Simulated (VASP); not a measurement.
```yaml
crystal:
  lattice:
    - [1.65765, -5.56974, 0.00000]
    - [1.65765, 5.56974, 0.00000]
    - [0.00000, 0.00000, 4.54565]
  atoms:
    - { symbol: P, position: [0.09503, 0.90497, 0.91373] }
    - { symbol: P, position: [0.40497, 0.59503, 0.41373] }
    - { symbol: P, position: [0.59952, 0.40048, 0.58627] }
    - { symbol: P, position: [0.90497, 0.09503, 0.08627] }
```

Computed with PBE GGA, VASP's PBE PAW potentials (set 64) (plane waves; VASP). Numerical set-up: 480 eV cut-off, 6×6×6 Γ-centred mesh, Gaussian smearing of 0.050 eV, potentials P.

Without a dispersion term in the relaxation, distances and binding between the weakly bound layers, chains or molecules are unreliable, and so is what depends on them.

**Question.** Predict the energy per atom (σ→0), largest force, band gap (on the k-mesh) with the smallest direct gap where there is one.

**Answer.** 
```json
{
 "band gap (on the k-mesh)": "0.12 eV",
 "smallest direct gap (on the k-mesh)": "0.12 eV",
 "energy per atom (σ→0)": "-5.372 eV/atom",
 "largest_force": "0.409 eV/Å"
}
```

The compound is P in the black structure. This cell was strained or had an atom moved on purpose.
